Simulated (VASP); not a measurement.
**VASP 6.6.1 run: LaBi**

INCAR

```
ISMEAR = 0
LWAVE = .FALSE.
EDIFF = 1E-7
LASPH = .TRUE.
NSW = 0
ENCUT = 520
PREC = Accurate
ALGO = Normal
LCHARG = .FALSE.
NBANDS = 20
LREAL = .FALSE.
IBRION = -1
NELM = 92
SIGMA = 0.01
ISIF = 2
GGA = XX
```

KPOINTS

```
KPOINTS created by Atomic Simulation Environment
0
Gamma
6 6 6
0 0 0
```

POSCAR

```
La Bi
 1.0000000000000000
     0.0000000000000000    3.6016702679999999    3.8548047713000000
     3.6016702679999999    0.0000000000000000    3.8548047713000000
     3.6016702679999999    3.6016702679999999    0.0000000000000000
 La  Bi
   1   1
Cartesian
  0.0000000000000000  0.0000000000000000  0.0000000000000000
  1.8008351339999999  1.8008351339999999  1.9274023856500000
```

The recommended PBE PAW datasets give the neutral cell 26 valence electrons.

Command

```
mpirun -np 1 vasp_std
```

Standard output (part)

```
POSCAR found type information on POSCAR LaBi
 POSCAR found :  2 types and       2 ions
|     EEEEEEE  RRRRRR   RRRRRR   OOOOOOO  RRRRRR      ###     ###     ###     |
|     E        R     R  R     R  O     O  R     R     ###     ###     ###     |
|     E        R     R  R     R  O     O  R     R     ###     ###     ###     |
|     EEEEE    RRRRRR   RRRRRR   O     O  RRRRRR       #       #       #      |
|     E        R    R   R    R   O     O  R    R      ###     ###     ###     |
|     EEEEEEE  R     R  R     R  OOOOOOO  R     R     ###     ###     ###     |
|     Error: One of the selected functionals does not exist.                  |
|       ---->  I REFUSE TO CONTINUE WITH THIS SICK JOB ... BYE!!! <----       |
```

VASP stopped before the first electronic step.

**Question.** What is wrong with this input?

**Answer.** Unknown functional word. VASP stopped before the first electronic step.

Timing: the VASP run behind this (2 atoms in its input) lasted 0.4 s of wall time on one MPI rank of Intel Xeon 6975P-C. The host was shared, so the time is rough.
